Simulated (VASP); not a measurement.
Method: LDA (Ceperley-Alder, Perdew-Zunger), VASP's LDA PAW potentials (set 64) (plane waves; VASP).

The input files of a VASP run:

**POSCAR**
```
CsSnI3
1
    5.9023534697     0.0000000000     0.0000000000
    0.0000000000     5.9023534697     0.0000000000
    0.0000000000     0.0000000000     5.9023534697
Cs Sn I
1 1 3
Direct
  0.0000000000   0.0000000000   0.0000000000
  0.5000000000   0.5000000000   0.5000000000
  0.5000000000   0.0000000000   0.5000000000
  0.0000000000   0.5000000000   0.5000000000
  0.5000000000   0.5000000000   0.0000000000
```

**KPOINTS**
```
Automatic mesh
0
Gamma
4 4 4
0 0 0
```

**INCAR**
```
SYSTEM = CsSnI3
PREC = Accurate; ENCUT = 520; LREAL = F
LASPH = T
EDIFF = 1E-7; NELM = 100; ALGO = Normal
LMAXMIX = 4
ISMEAR = 0; SIGMA = 0.05
ISIF = 2
LWAVE = F; LCHARG = F
```

POTCAR, in this order: Cs_sv Sn_d I (LDA.64 set). Program: vasp_std.

The run wrote:

OSZICAR:
```
       N       E                     dE             d eps       ncg     rms          rms(c)
DAV:   1     0.367145777671E+03    0.36715E+03   -0.18759E+04   520   0.160E+03
DAV:   2     0.343157713472E+02   -0.33283E+03   -0.32637E+03   602   0.329E+02
DAV:   3    -0.137382695438E+02   -0.48054E+02   -0.46926E+02   624   0.130E+02
DAV:   4    -0.160173199960E+02   -0.22791E+01   -0.22737E+01   664   0.315E+01
DAV:   5    -0.160831911850E+02   -0.65871E-01   -0.65828E-01   800   0.527E+00    0.600E+00
DAV:   6    -0.159427079672E+02    0.14048E+00   -0.25256E-01   700   0.300E+00    0.391E+00
DAV:   7    -0.159221944174E+02    0.20514E-01   -0.22199E-01   736   0.214E+00    0.597E-01
DAV:   8    -0.159183097177E+02    0.38847E-02   -0.38473E-02   624   0.132E+00    0.273E-01
DAV:   9    -0.159183526092E+02   -0.42891E-04   -0.16947E-03   710   0.264E-01    0.978E-02
DAV:  10    -0.159183556262E+02   -0.30170E-05   -0.29004E-04   692   0.113E-01    0.428E-02
DAV:  11    -0.159183488654E+02    0.67608E-05   -0.84576E-05   704   0.671E-02    0.189E-02
DAV:  12    -0.159183483345E+02    0.53095E-06   -0.80002E-06   644   0.159E-02    0.129E-02
DAV:  13    -0.159183482631E+02    0.71369E-07   -0.42556E-07   652   0.393E-03
   1 F= -.15918348E+02 E0= -.15917746E+02  d E =-.120517E-02
```

OUTCAR:
```
------------------------ aborting loop because EDIFF is reached ----------------------------------------
  FORCE on cell =-STRESS in cart. coord.  units (eV):
  Direction    XX          YY          ZZ          XY          YZ          ZX
  --------------------------------------------------------------------------------------
  Total        2.4278119      2.4278119      2.4278119     -0.0000000     -0.0000000     -0.0000000
  in kB       18.9169003     18.9169003     18.9169003     -0.0000000     -0.0000000     -0.0000000
  external PRESSURE =      18.9169003 kB  Pullay stress =       0.0000000 kB
  volume of cell :      205.62
      direct lattice vectors                 reciprocal lattice vectors
     5.902353470  0.000000000  0.000000000     0.169423943  0.000000000  0.000000000
     0.000000000  5.902353470  0.000000000     0.000000000  0.169423943  0.000000000
     0.000000000  0.000000000  5.902353470     0.000000000  0.000000000  0.169423943
 POSITION                                       TOTAL-FORCE (eV/Angst)
 -----------------------------------------------------------------------------------
      0.00000      0.00000      0.00000         0.000000      0.000000      0.000000
      2.95118      2.95118      2.95118         0.000000      0.000000      0.000000
      2.95118      0.00000      2.95118         0.000000      0.000000      0.000000
      0.00000      2.95118      2.95118         0.000000      0.000000      0.000000
      2.95118      2.95118      0.00000         0.000000      0.000000      0.000000
 -----------------------------------------------------------------------------------
    total drift:                                0.000000     -0.000000     -0.000000
  FREE ENERGIE OF THE ION-ELECTRON SYSTEM (eV)
  ---------------------------------------------------
  free  energy   TOTEN  =       -15.9183482631 eV

  energy  without entropy=      -15.9171430887  energy(sigma->0) =      -15.91774568
```
(Selected blocks of OUTCAR.)

The compound is CsSnI3 in the cubic perovskite structure, the ideal cubic form; the compound distorts at low or room temperature. This cell is one point of a volume scan, at 0.94 of the reference volume.
